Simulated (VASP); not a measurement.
# PIr2 (Fm-3m) in VASP: single point with PBEsol

Aim: the single point of PIr2 with PBEsol.

Everything below comes from runs of VASP 6.6.1. Logs are shortened: lines on timing, memory, paths and dates and some standing lists are left out, and cuts for length are marked.

## (1) The cell of the first run

It takes space group Fm-3m (No. 225, cubic). Conventional cell: a = 5.531 Å, b = 5.531 Å, c = 5.531 Å, α = 90.00°, β = 90.00°, γ = 90.00°. Ir (site symmetry -43m) has 4 P at 2.40 Å and 6 Ir at 2.77 Å within 3.2 Å. P (site symmetry m-3m) has 8 Ir at 2.40 Å within 3.2 Å.

## (2) Single point, PBEsol (14.10 Å³/atom)

Input file INCAR:

```
SYSTEM = PIr2
ALGO = Normal
EDIFF = 1E-6
ENCUT = 500
GGA = PS
GGA_COMPAT = .False.
ISIF = 2
ISMEAR = 0
LASPH = .True.
LCHARG = .False.
LREAL = .False.
LWAVE = .False.
NBANDS = 18
NELM = 120
PREC = Accurate
SIGMA = 0.05
```

Input file KPOINTS:

```
k-points
0
Gamma
  12 12 12
  0 0 0
```

Input file POSCAR:

```
PIr2
1.0
    0.0000000000      2.7657189942      2.7657189942
    2.7657189942      0.0000000000      2.7657189942
    2.7657189942      2.7657189942      0.0000000000
Ir P
2 1
Direct
    0.2500000000      0.2500000000      0.2500000000
    0.7500000000      0.7500000000      0.7500000000
    0.0000000000      0.0000000000      0.0000000000
```

Potentials or basis: VASP PAW PBE potentials, release 64 (Ir, P).

Run with:

```
$ cat potpaw_PBE.64/Ir/POTCAR potpaw_PBE.64/P/POTCAR > POTCAR
$ mpirun -np 1 vasp_std > vasp.out
```

OUTCAR:

```text
SYSTEM = PIr2
   EDIFF = 1E-6
   ENCUT = 500
   GGA = PS
   ISIF = 2
   ISMEAR = 0
   LASPH = .True.
   LREAL = .False.
   NELM = 120
   PREC = Accurate

 ion  position               nearest neighbor table
   1  0.250  0.250  0.250-   3 2.40   3 2.40   3 2.40   3 2.40   2 2.77   2 2.77   2 2.77   2 2.77
                             2 2.77   2 2.77
   2  0.750  0.750  0.750-   3 2.40   3 2.40   3 2.40   3 2.40   1 2.77   1 2.77   1 2.77   1 2.77
                             1 2.77   1 2.77
   3  0.000  0.000  0.000-   2 2.40   2 2.40   2 2.40   1 2.40   1 2.40   1 2.40   2 2.40   1 2.40

  LATTYP: Found a face centered cubic cell.
 ALAT       =     5.5314379884

  Lattice vectors:

 A1 = (   0.0000000000,   2.7657189942,   2.7657189942)
 A2 = (   2.7657189942,   0.0000000000,   2.7657189942)
 A3 = (   2.7657189942,   2.7657189942,   0.0000000000)

Analysis of symmetry for initial positions (statically):
=====================================================================
 Subroutine PRICEL returns:
 Original cell was already a primitive cell.

 Routine SETGRP: Setting up the symmetry group for a
 face centered cubic supercell.

 Subroutine GETGRP returns: Found 48 space group operations
 (whereof 48 operations were pure point group operations)
 out of a pool of 48 trial point group operations.

The static configuration has the point symmetry O_h .

Analysis of symmetry for dynamics (positions and initial velocities):
=====================================================================
 Subroutine PRICEL returns:
 Original cell was already a primitive cell.

 Routine SETGRP: Setting up the symmetry group for a
 face centered cubic supercell.

 Subroutine GETGRP returns: Found 48 space group operations
 (whereof 48 operations were pure point group operations)
 out of a pool of 48 trial point group operations.

The dynamic configuration has the point symmetry O_h .

 Subroutine INISYM returns: Found 48 space group operations
 (whereof 48 operations are pure point group operations),
 and found     1 'primitive' translations

----------------------------------------------------------------------------------------

                                     Primitive cell

  volume of cell :      42.3111

  direct lattice vectors                    reciprocal lattice vectors
     0.000000000  2.765718994  2.765718994    -0.180784816  0.180784816  0.180784816
     2.765718994  0.000000000  2.765718994     0.180784816 -0.180784816  0.180784816
     2.765718994  2.765718994  0.000000000     0.180784816  0.180784816 -0.180784816

  length of vectors
     3.911317311  3.911317311  3.911317311     0.313128487  0.313128487  0.313128487

  position of ions in fractional coordinates (direct lattice)
     0.250000000  0.250000000  0.250000000
     0.750000000  0.750000000  0.750000000
     0.000000000  0.000000000  0.000000000

  ion indices of the primitive-cell ions
   primitive index   ion index
                 1           1
                 2           2
                 3           3

----------------------------------------------------------------------------------------

 KPOINTS: k-points

Automatic generation of k-mesh.
 Grid dimensions read from file:
 generate k-points for:   12   12   12

 Generating k-lattice:

  Cartesian coordinates                     Fractional coordinates (reciprocal lattice)
    -0.015065401  0.015065401  0.015065401     0.083333333  0.000000000  0.000000000
     0.015065401 -0.015065401  0.015065401     0.000000000  0.083333333  0.000000000
     0.015065401  0.015065401 -0.015065401     0.000000000  0.000000000  0.083333333

  Length of vectors
     0.026094041  0.026094041  0.026094041

  Shift w.r.t. Gamma in fractional coordinates (k-lattice)
     0.000000000  0.000000000  0.000000000

 Subroutine IBZKPT returns following result:
 ===========================================

 Found     72 irreducible k-points:

 Following reciprocal coordinates:
            Coordinates               Weight
  0.000000  0.000000  0.000000      1.000000
  0.083333  0.000000  0.000000      8.000000
  0.166667  0.000000  0.000000      8.000000
  0.250000  0.000000  0.000000      8.000000
  0.333333  0.000000  0.000000      8.000000
  0.416667  0.000000  0.000000      8.000000
[... 16 lines left out ...]
  0.500000  0.166667  0.000000     24.000000
 -0.416667  0.166667  0.000000     24.000000
 [... further k-points ...]
   k-points           NKPTS =     72   k-points in BZ     NKDIM =     72   number of bands    NBANDS=     18
   number of dos      NEDOS =    301   number of ions     NIONS =      3
   total plane-waves  NPLWV =  27000
   dimension x,y,z NGX =    30 NGY =   30 NGZ =   30
   dimension x,y,z NGXF=    60 NGYF=   60 NGZF=   60
   ions per type =               2   1
   NGX,Y,Z   is equivalent  to a cutoff of  12.75, 12.75, 12.75 a.u.
   NGXF,Y,Z  is equivalent  to a cutoff of  25.50, 25.50, 25.50 a.u.
 SYSTEM =  PIr2
   PREC   = accura    normal or accurate (medium, high low for compatibility)
   ISTART =      0    job   : 0-new  1-cont  2-samecut
   ICHARG =      2    charge: 1-file 2-atom 10-const
   ISPIN  =      1    spin polarized calculation?
   LNONCOLLINEAR =      F non collinear calculations
   LSORBIT =      F    spin-orbit coupling
   LASPH  =      T    aspherical Exc in radial PAW
   ENCUT  =  500.0 eV  36.75 Ry    6.06 a.u.   7.13  7.13  7.13*2*pi/ulx,y,z
   NELM   =    120;   NELMIN=  2; NELMDL= -5     # of ELM steps
   EDIFF  = 0.1E-05   stopping-criterion for ELM
   LREAL  =      F    real-space projection
   EDIFFG = 0.1E-04   stopping-criterion for IOM
   NSW    =      0    number of steps for IOM
   IBRION =     -1    ionic relax: 0-MD 1-quasi-New 2-CG
   NFREE  =      0    steps in history (QN), initial steepest desc. (CG)
   ISIF   =      2    stress and relaxation
   ISYM   =      2    0-nonsym 1-usesym 2-fastsym
   POTIM  = 0.5000    time-step for ionic-motion
   TEBEG  =    0.0;   TEEND  =   0.0 temperature during run
   PSTRESS=    0.0 pullay stress
   NELECT =      23.0000    total number of electrons
   NUPDOWN=      -1.0000    fix difference up-down
   EMIN   =  10.00;   EMAX   =-10.00  energy-range for DOS
   EFERMI =   0.00;   METHOD = LEGACY
   ISMEAR =     0;   SIGMA  =   0.05  broadening in eV -4-tet -1-fermi 0-gaus
   EFERMI_NEDOS =   21; number of points for ismear=-14 and -15
   IALGO  =     38    algorithm
   IMIX   =      4    mixing-type and parameters
     AMIX     =   0.40;   BMIX     =  1.00
     AMIX_MAG =   1.60;   BMIX_MAG =  1.00
  volume/ion in A,a.u.               =      14.10        95.18
  Fermi-wavevector in a.u.,A,eV,Ry     =   1.336081  2.524827 24.287922  1.785112
  Thomas-Fermi vector in A             =   2.464735
   LORBIT       =      0    0 simple, 1 ext, 2 COOP (PROOUT), +10 PAW based schemes
   GGA     = PS    functional components
   LHFCALC =     F    Hartree Fock is set to
   AEXX    =    0.0000 exact exchange contribution
   IVDW    =     0    specifies the selected vdW correction
   LEPSILON=     F    determine dielectric tensor
   LRPA    =     F    only Hartree local field effects (RPA)
 non-spin polarized calculation
 Gauss-broadening in eV      SIGMA  =   0.05
  energy-cutoff  :      500.00
  volume of cell :       42.31
 maximum number of plane-waves:      1090
 NGX is ok and might be reduce to    30
   NGX = 15   NGY = 15   NGZ = 15

 number of electron      23.0000001 magnetization

 Free energy of the ion-electron system (eV)
  ---------------------------------------------------
  ext. energy  EPLUGINS =         0.00000000
  ---------------------------------------------------
  free energy    TOTEN  =       -26.71253668 eV

  energy without entropy =      -26.71150414  energy(sigma->0) =      -26.71202041

 E-fermi :   9.8748     XC(G=0): -13.0990

 val. band max:        9.8361096998   @ k =   0.1667   0.0833   0.0000
 cond. band min:       9.9119822223   @ k =   0.4167   0.1667   0.0833
 fundamental gap:      0.0758725225
 Fermi energy:         9.8748232178

 k-point     1 :       0.0000    0.0000    0.0000
  band No.  band energies     occupation
      1      -4.6794      2.00000
      2       2.2233      2.00000
      3       2.2233      2.00000
      4       2.2233      2.00000
      5       3.8677      2.00000
      6       3.8677      2.00000
[... 10 lines left out ...]
     17      14.8366      0.00000
     18      14.8366      0.00000

 k-point     2 :       0.0833    0.0000    0.0000
  band No.  band energies     occupation
      1      -4.5903      2.00000
      2       2.1838      2.00000
      3       2.2830      2.00000
      4       2.2830      2.00000
      5       3.9462      2.00000
      6       3.9463      2.00000
[... 10 lines left out ...]
     17      15.3519      0.00000
     18      15.3519      0.00000

 k-point     3 :       0.1667    0.0000    0.0000
  band No.  band energies     occupation
      1      -4.3363      2.00000
      2       2.0936      2.00000
      3       2.4554      2.00000
      4       2.4554      2.00000
      5       4.1806      2.00000
      6       4.1806      2.00000
[... 10 lines left out ...]
     17      16.2694      0.00000
     18      16.2694      0.00000

 k-point     4 :       0.2500    0.0000    0.0000
  band No.  band energies     occupation
      1      -3.9606      2.00000
      2       2.0123      2.00000
      3       2.7187      2.00000
      4       2.7187      2.00000
      5       4.5650      2.00000
      6       4.5650      2.00000
[... 10 lines left out ...]
     17      17.1288      0.00000
     18      17.1288      0.00000

 k-point     5 :       0.3333    0.0000    0.0000
  band No.  band energies     occupation
      1      -3.5437      2.00000
      2       1.9829      2.00000
      3       3.0287      2.00000
      4       3.0287      2.00000
      5       5.0832      2.00000
      6       5.0832      2.00000
[... 10 lines left out ...]
     17      17.6958      0.00000
     18      17.6958      0.00000

 k-point     6 :       0.4167    0.0000    0.0000
  band No.  band energies     occupation
      1      -3.2052      2.00000
      2       2.0035      2.00000
      3       3.3029      2.00000
      4       3.3029      2.00000
      5       5.6827      2.00000
      6       5.6827      2.00000
[... 10 lines left out ...]
     17      17.9462      0.00000
     18      17.9462      0.00000

 k-point     7 :       0.5000    0.0000    0.0000
  band No.  band energies     occupation
      1      -3.0727      2.00000
      2       2.0230      2.00000
      3       3.4187      2.00000
      4       3.4187      2.00000
      5       6.0764      2.00000
      6       6.0764      2.00000
[... 10 lines left out ...]
     17      18.0071      0.00000
     18      18.1349      0.00000

 k-point     8 :       0.0833    0.0833    0.0000
  band No.  band energies     occupation
      1      -4.5610      2.00000
      2       2.0780      2.00000
      3       2.3520      2.00000
      4       2.3520      2.00000
      5       3.9199      2.00000
      6       4.0183      2.00000
[... 10 lines left out ...]
     17      15.4011      0.00000
     18      15.4011      0.00000
[... 229 lines left out ...]
     17      16.4943      0.00000
     18      16.4943      0.00000

 k-point    20 :       0.2500    0.1667    0.0000
  band No.  band energies     occupation
      1      -3.9548      2.00000
      2       1.5868      2.00000
      3       2.9694      2.00000
      4       3.0011      2.00000
      5       4.2405      2.00000
      6       4.6890      2.00000
[... 10 lines left out ...]
     17      17.1480      0.00000
     18      17.1742      0.00000

 k-point    21 :       0.3333    0.1667    0.0000
  band No.  band energies     occupation
      1      -3.5942      2.00000
      2       1.5674      2.00000
      3       3.1813      2.00000
      4       3.3047      2.00000
      5       4.5791      2.00000
      6       5.0392      2.00000
[... 10 lines left out ...]
     17      17.6495      0.00000
     18      17.8092      0.00000

 k-point    22 :       0.4167    0.1667    0.0000
  band No.  band energies     occupation
      1      -3.2351      2.00000
      2       1.6977      2.00000
      3       3.2635      2.00000
      4       3.5625      2.00000
      5       5.0574      2.00000
      6       5.3531      2.00000
[... 10 lines left out ...]
     17      17.8445      0.00000
     18      18.2547      0.00000

 k-point    23 :       0.5000    0.1667    0.0000
  band No.  band energies     occupation
      1      -2.9906      2.00000
      2       1.9529      2.00000
      3       3.1423      2.00000
      4       3.6777      2.00000
      5       5.4741      2.00000
      6       5.5986      2.00000
[... 10 lines left out ...]
     17      18.2517      0.00000
     18      18.5907      0.00000

 k-point    24 :      -0.4167    0.1667    0.0000
  band No.  band energies     occupation
      1      -2.9545      2.00000
      2       2.1500      2.00000
      3       3.0223      2.00000
      4       3.5686      2.00000
      5       5.4086      2.00000
      6       6.1161      2.00000
[... 10 lines left out ...]
     17      18.6295      0.00000
     18      18.9465      0.00000

 [... further k-points ...]
[... 5 lines left out ...]
  --------------------------------------------------------------------------------------
  -------------------------------------------------------------------------------------
  Total        0.3658967      0.3658967      0.3658967      0.0000000      0.0000000      0.0000000
  in kB       13.8552676     13.8552676     13.8552676      0.0000000      0.0000000      0.0000000
  external PRESSURE =      13.8552676 kB  Pullay stress =       0.0000000 kB

 VOLUME and BASIS-vectors are now :
 -----------------------------------------------------------------------------
  energy-cutoff  :      500.00
  volume of cell :       42.31
      direct lattice vectors                 reciprocal lattice vectors
     0.000000000  2.765718994  2.765718994    -0.180784816  0.180784816  0.180784816
     2.765718994  0.000000000  2.765718994     0.180784816 -0.180784816  0.180784816
     2.765718994  2.765718994  0.000000000     0.180784816  0.180784816 -0.180784816

 POSITION                                       TOTAL-FORCE (eV/Angst)
 -----------------------------------------------------------------------------------
      1.38286      1.38286      1.38286         0.000000      0.000000      0.000000
      4.14858      4.14858      4.14858        -0.000000     -0.000000     -0.000000
      0.00000      0.00000      0.00000         0.000000      0.000000     -0.000000
 -----------------------------------------------------------------------------------
    total drift:                               -0.000000      0.000000      0.000000

  FREE ENERGIE OF THE ION-ELECTRON SYSTEM (eV)
  ---------------------------------------------------
  free  energy   TOTEN  =       -26.7125366831 eV

  energy  without entropy=      -26.7115041415  energy(sigma->0) =      -26.71202041
```

It took 49 s on 1 thread of Intel Xeon 8481C, shared host; peak memory 0.2 GiB.

What came out:

```yaml
Free_energy: -26.7125 eV
Pressure: 1.4 GPa
Band_gap_on_the_k_mesh: zero (an odd number of electrons rules out a gap without spin polarisation)
```

Levels at points of the mesh, in eV from the Fermi level:
| k point | band 9 | band 10 | band 11 | band 12 | band 13 | band 14 | band 15 | band 16 |
| --- | --- | --- | --- | --- | --- | --- | --- | --- |
| (0.00, 0.00, 0.00) | -0.56 | 0.42 | 1.61 | 1.61 | 4.44 | 4.44 | 4.44 | 4.96 |
| (0.50, 0.00, 0.00) | -2.85 | -2.65 | -2.65 | -2.54 | 3.78 | 4.42 | 4.42 | 8.13 |
| (0.50, 0.50, 0.00) | -2.47 | -0.91 | -0.91 | -0.08 | 1.46 | 1.72 | 5.43 | 6.51 |

Caveat: the PAW data sets were made with another functional, which shifts forces and pressure a little; spin-orbit coupling is left out, which moves the levels of the heavy elements.

The gap in the log of VASP goes by the Fermi energy; the results here count the filled bands.